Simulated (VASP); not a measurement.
# BH₃S: screened Coulomb integrals of an active space by constrained RPA

BH₃S, molecule in box, 5 atoms in the cell.

| Functional | Screened Coulomb integral, mean over all pairs of target states (eV) | Bare Coulomb integral, mean over all pairs (eV) | Screened exchange between different states, mean (eV) | Bare exchange between different states, mean (eV) | Time (s) |
|---|---|---|---|---|---|
| LDA | 7.60 | 10.10 | 0.98 | 1.72 | 446 |
| PBE | 7.62 | 10.09 | 0.95 | 1.67 | 268 |
| r2SCAN | 7.79 | 10.08 | 0.93 | 1.58 | 807 |
| PBE0 | 7.93 | 9.96 | 0.92 | 1.52 | 277 |
| HSE06 | 7.78 | 9.96 | 0.91 | 1.52 | 283 |

Limits: the molecule sits in a small periodic box, and no larger one was tried.

## Input of the first row

INCAR.step1:
```
SYSTEM = BH3S
ALGO     = Normal         ! electronic algorithm
EDIFF    = 1E-7           ! SCF threshold, eV
ENCUT    = 420            ! plane-wave cutoff, eV
GGA      = CA             ! functional
ISMEAR   = -1             ! smearing method
LASPH    = .True.         ! aspherical terms in the spheres
LCHARG   = .False.        ! write CHGCAR
LWAVE    = .True.         ! write WAVECAR
NELM     = 150            ! most SCF steps
PREC     = Accurate       ! precision mode
SIGMA    = 0.02           ! smearing width, eV
```

INCAR.step2, as INCAR.step1 but for:
```
- ALGO = Normal
- NELM = 150
+ ALGO = Exact
+ LOPTICS = .True.
+ NBANDS = 126
+ NELM = 1
```

INCAR.step3:
```
SYSTEM = BH3S
ALGO     = CRPA           ! electronic algorithm
ENCUT    = 420            ! plane-wave cutoff, eV
ENCUTGW  = 90             ! cutoff of the response function
GGA      = CA             ! functional
ISMEAR   = -1             ! smearing method
LASPH    = .True.         ! aspherical terms in the spheres
LCHARG   = .False.        ! write CHGCAR
LOCALIZED_BASIS= BLOCH        
LWAVE    = .False.        ! write WAVECAR
NBANDS   = 128            ! bands
NCRPA_BANDS= 6 7          
NTARGET_STATES= 6 7          
PREC     = Accurate       ! precision mode
PRECFOCK = Fast         
SIGMA    = 0.02           ! smearing width, eV
```

KPOINTS:
```
k-points
0
Gamma
  1 1 1
```

POSCAR:
```
BH3S
1.0
    8.0400000000      0.0000000000      0.0000000000
    0.0000000000      7.5700000000      0.0000000000
    0.0000000000      0.0000000000      5.5800000000
B S H
1 1 3
Direct
    0.4566293500      0.4510369900      0.5202150500
    0.5255099500      0.6700462300      0.4767741900
    0.3110074600      0.4331506000      0.5517741900
    0.5510572100      0.3299537700      0.5177240100
    0.6889925400      0.6393328900      0.4482258100
```

Commands (each step's output is kept before the next begins):
```
cat potpaw_LDA.64/B_GW/POTCAR potpaw_LDA.64/S_GW/POTCAR potpaw_LDA.64/H_GW/POTCAR > POTCAR
cp INCAR.step1 INCAR
mpirun -np 4 vasp_std > vasp.out
cp INCAR.step2 INCAR
mpirun -np 4 vasp_std > vasp.out
cp INCAR.step3 INCAR
mpirun -np 4 vasp_std > vasp.out
```

Changes of the last row against the first:
```
(all steps)
- GGA = CA
+ GGA = PE
+ LHFCALC = True
+ HFSCREEN = 0.2
- cat potpaw_LDA.64/B_GW/POTCAR potpaw_LDA.64/S_GW/POTCAR potpaw_LDA.64/H_GW/POTCAR > POTCAR
+ cat potpaw_PBE.64/B_GW/POTCAR potpaw_PBE.64/S_GW/POTCAR potpaw_PBE.64/H_GW/POTCAR > POTCAR
```

VASP 6.6.1 took 446 s on 4 cores (Intel Xeon Platinum 8488C (Sapphire Rapids)), a shared host.
